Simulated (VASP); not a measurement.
Level of theory: PBE GGA, VASP's PBE PAW potentials (set 64) (plane waves; VASP).

VASP ran on this input.

**KPOINTS**
```
Automatic mesh
0
Gamma
5 5 5
0 0 0
```

INCAR:
```
! general
SYSTEM  = SrTiO3
PREC    = Accurate
ENCUT   = 480   ! plane-wave cut-off (eV)
LREAL   = F
LASPH   = T   ! aspherical one-centre terms

! electronic loop
EDIFF   = 1E-6
NELM    = 100
ALGO    = Normal   ! blocked Davidson
LMAXMIX = 4

! smearing
ISMEAR  = 0   ! Gaussian
SIGMA   = 0.05

! functional
GGA     = PE   ! PBE

! ions
IBRION  = 2   ! conjugate gradients
NSW     = 60   ! most ionic steps
ISIF    = 3
EDIFFG  = -0.02   ! ionic stop

! output
LWAVE   = F
LCHARG  = F
```

**POSCAR**
```
SrTiO3
1.0
  3.9464098905   0.0000000000   0.0000000000
  0.0000000000   3.9464098905   0.0000000000
  0.0000000000   0.0000000000   3.9464098905
Sr Ti O
1 1 3
Direct
  0.0000000000   0.0000000000   0.0000000000
  0.5000000000   0.5000000000   0.5000000000
  0.5000000000   0.0000000000   0.5000000000
  0.0000000000   0.5000000000   0.5000000000
  0.5000000000   0.5000000000   0.0000000000
```

POTCAR, in this order: Sr_sv Ti O (PBE.64 set). Program: vasp_std.

The run wrote:

File OSZICAR:
```
       N       E                     dE             d eps       ncg     rms          rms(c)
DAV:   1     0.308045324904E+03    0.30805E+03   -0.14816E+04   400   0.151E+03
DAV:   2    -0.156872167030E+02   -0.32373E+03   -0.30973E+03   528   0.356E+02
DAV:   3    -0.489732483260E+02   -0.33286E+02   -0.32530E+02   516   0.125E+02
DAV:   4    -0.503470055299E+02   -0.13738E+01   -0.13729E+01   668   0.239E+01
DAV:   5    -0.503714349780E+02   -0.24429E-01   -0.24423E-01   492   0.256E+00    0.337E+01
DAV:   6    -0.398683263982E+02    0.10503E+02   -0.59431E+01   492   0.502E+01    0.153E+01
DAV:   7    -0.399437941191E+02   -0.75468E-01   -0.93476E+00   524   0.222E+01    0.128E+01
DAV:   8    -0.397179645459E+02    0.22583E+00   -0.15388E+00   492   0.122E+01    0.219E+00
DAV:   9    -0.396866978172E+02    0.31267E-01   -0.23758E-01   516   0.409E+00    0.534E-01
DAV:  10    -0.396845690054E+02    0.21288E-02   -0.40686E-02   544   0.138E+00    0.637E-01
DAV:  11    -0.396823992743E+02    0.21697E-02   -0.19399E-02   436   0.149E+00    0.207E-01
DAV:  12    -0.396820357575E+02    0.36352E-03   -0.24464E-03   488   0.414E-01    0.632E-02
DAV:  13    -0.396820056525E+02    0.30105E-04   -0.26553E-04   492   0.167E-01    0.182E-02
DAV:  14    -0.396820022241E+02    0.34284E-05   -0.38379E-05   480   0.547E-02    0.765E-03
DAV:  15    -0.396820026592E+02   -0.43507E-06   -0.33552E-06   420   0.122E-02
   1 F= -.39682003E+02 E0= -.39682003E+02  d E =-.396820E+02
```

### OUTCAR
```
------------------------ aborting loop because EDIFF is reached ----------------------------------------
  FORCE on cell =-STRESS in cart. coord.  units (eV):
  Direction    XX          YY          ZZ          XY          YZ          ZX
  --------------------------------------------------------------------------------------
  Total        0.0462200      0.0462200      0.0462200      0.0000000      0.0000000     -0.0000000
  in kB        1.2048527      1.2048527      1.2048527      0.0000000      0.0000000     -0.0000000
  external PRESSURE =       1.2048527 kB  Pullay stress =       0.0000000 kB
  volume of cell :       61.46
      direct lattice vectors                 reciprocal lattice vectors
     3.946409891  0.000000000  0.000000000     0.253394865  0.000000000  0.000000000
     0.000000000  3.946409891  0.000000000     0.000000000  0.253394865  0.000000000
     0.000000000  0.000000000  3.946409891     0.000000000  0.000000000  0.253394865
 POSITION                                       TOTAL-FORCE (eV/Angst)
 -----------------------------------------------------------------------------------
      0.00000      0.00000      0.00000         0.000000      0.000000      0.000000
      1.97320      1.97320      1.97320         0.000000      0.000000      0.000000
      1.97320      0.00000      1.97320         0.000000      0.000000      0.000000
      0.00000      1.97320      1.97320         0.000000      0.000000      0.000000
      1.97320      1.97320      0.00000         0.000000      0.000000      0.000000
 -----------------------------------------------------------------------------------
    total drift:                                0.000000      0.000000      0.000000
  FREE ENERGIE OF THE ION-ELECTRON SYSTEM (eV)
  ---------------------------------------------------
  free  energy   TOTEN  =       -39.6820026592 eV

  energy  without entropy=      -39.6820026592  energy(sigma->0) =      -39.68200266

 reached required accuracy - stopping structural energy minimisation
```
(Selected blocks of OUTCAR.)

The structure comes from a computed database's SrTiO3 entry (Pm-3m); how it stands against other phases isn't given here. It was relaxed first. The start is the result of an earlier pass.
